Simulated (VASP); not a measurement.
Method: MS2 meta-GGA, VASP's PBE PAW potentials (set 64) (plane waves; VASP 6.6.1).

VASP input:

### KPOINTS
```
Regular mesh
0
Gamma
  7 7 7
```

### INCAR
```
ALGO = Normal
EDIFF = 1E-6
EDIFFG = -0.01
ENCUT = 520
IBRION = 2
ISIF = 3
ISMEAR = 0
LASPH = .TRUE.
LCHARG = .FALSE.
LMAXMIX = 4
LMIXTAU = .TRUE.
LREAL = .FALSE.
LWAVE = .FALSE.
METAGGA = MS2
NELM = 100
NSW = 60
PREC = Accurate
SIGMA = 0.05
SYSTEM = SnTe
```

**POSCAR**
```
SnTe
1
    0.0000000000     3.1352121783     3.1352121783
    3.1352121783     0.0000000000     3.1352121783
    3.1352121783     3.1352121783    -0.0000000000
Sn Te
1 1
Direct
  0.0000000000   0.0000000000   0.0000000000
  0.5000000000   0.5000000000   0.5000000000
```

POTCAR, in this order: Sn_d Te (PBE.64 set). Program: vasp_std.

### Question
What does the run give for the energy per atom (σ→0)?

### Answer

- energy per atom (σ→0): 0.133 eV/atom (counted from the PBE reference atoms of the potentials, not from free atoms under MS2, so the positive sign doesn't mean that the crystal is unbound)

OSZICAR:
```
...
DAV:  13     0.266726756417E+00    0.27314E-02   -0.11917E-03   584   0.392E-01    0.313E-02
DAV:  14     0.266683614997E+00   -0.43141E-04   -0.58161E-04   590   0.336E-01    0.182E-02
DAV:  15     0.266717168080E+00    0.33553E-04   -0.35866E-04   572   0.281E-01    0.725E-03
DAV:  16     0.266723932045E+00    0.67640E-05   -0.14921E-05   686   0.510E-02    0.863E-03
DAV:  17     0.266721978406E+00   -0.19536E-05   -0.19137E-06   420   0.204E-02    0.470E-03
DAV:  18     0.266720129623E+00   -0.18488E-05   -0.64314E-07   286   0.142E-02    0.184E-03
DAV:  19     0.266719529669E+00   -0.59995E-06   -0.14374E-07   298   0.525E-03
   1 F= 0.26671953E+00 E0= 0.26671953E+00  d E =0.266720E+00
```

The compound is SnTe in the rock salt structure, which distorts at low temperature. It was relaxed first. The start is the result of an earlier pass.
